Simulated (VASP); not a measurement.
All values below come from PBE GGA, VASP's PBE PAW potentials (set 64) (plane waves; VASP).

A VASP calculation is set up with these files.

### KPOINTS
```
Automatic mesh
0
Gamma
1 1 1
0 0 0
```

### POSCAR
```
SiMo3
1
    4.8143990000     0.0000000000     0.0000000000
    0.0000000000     4.8143990000     0.0000000000
    0.0000000000     0.0000000000     4.8143990000
Si Mo
2 6
Direct
  0.5000000000   0.5000000000   0.5000000000
  0.0000000000   0.0000000000   0.0000000000
  0.0000000000   0.5000000000   0.2500000000
  0.0000000000   0.5000000000   0.7500000000
  0.2500000000   0.0000000000   0.5000000000
  0.7500000000   0.0000000000   0.5000000000
  0.5000000000   0.2500000000   0.0000000000
  0.5000000000   0.7500000000   0.0000000000
```

### INCAR
```
LCHARG=.FALSE.
LREAL=.FALSE.   # projection in real space or not
SYSTEM=SiMo3
LASPH=.TRUE.   # aspherical one-centre terms
GGA=PE   # PBE
LMAXMIX=4
PREC=Accurate
LWAVE=.FALSE.
ISIF=2
EDIFF=1E-6   # SCF stop (eV)
NELM=100   # most electronic steps
ISMEAR=-1   # Fermi-Dirac
ALGO=Normal
ENCUT=300
SIGMA=0.1   # width (eV)
```

POTCAR, in this order: Si Mo_sv (PBE.64 set). Program: vasp_std.

At this cut-off the stress carries a Pulay error, which pulls relaxed volumes low.

Q: Predict the energy per atom (σ→0), pressure.

A: 
```json
{
  "energy per atom (σ→0)": "-10.234 eV/atom",
  "pressure": "10.07 GPa"
}
```

### OSZICAR
```
...
DAV:   8    -0.820726178821E+02    0.35205E-01   -0.13634E-01   124   0.142E+00    0.998E-01
DAV:   9    -0.820650497560E+02    0.75681E-02   -0.54920E-02   124   0.544E-01    0.420E-01
DAV:  10    -0.820647853491E+02    0.26441E-03   -0.17377E-03   140   0.183E-01    0.178E-01
DAV:  11    -0.820647302487E+02    0.55100E-04   -0.43153E-04   124   0.840E-02    0.491E-02
DAV:  12    -0.820647289612E+02    0.12875E-05   -0.21062E-05   140   0.197E-02    0.115E-02
DAV:  13    -0.820647256011E+02    0.33601E-05   -0.29683E-06    92   0.888E-03    0.259E-03
DAV:  14    -0.820647256677E+02   -0.66628E-07   -0.62452E-07    76   0.221E-03
   1 F= -.82064726E+02 E0= -.81869022E+02  d E =-.391407E+00
```

The structure comes from a computed database's SiMo3 entry; how it stands against other phases isn't given here. The cell was scaled from that entry's, to a smaller volume than the crystal's own, and not relaxed, so the pressure partly reflects this compression. The k-mesh is coarse (spacing up to 1.31 per Å, 2π included), and Γ alone can't sample a metal's Fermi surface in so small a cell, so the energy and pressure belong to this setting and aren't converged values for the crystal. The run is one of a series of settings (KPOINTS 1×1×1 Γ-centred mesh against the base run), some of them coarse on purpose.
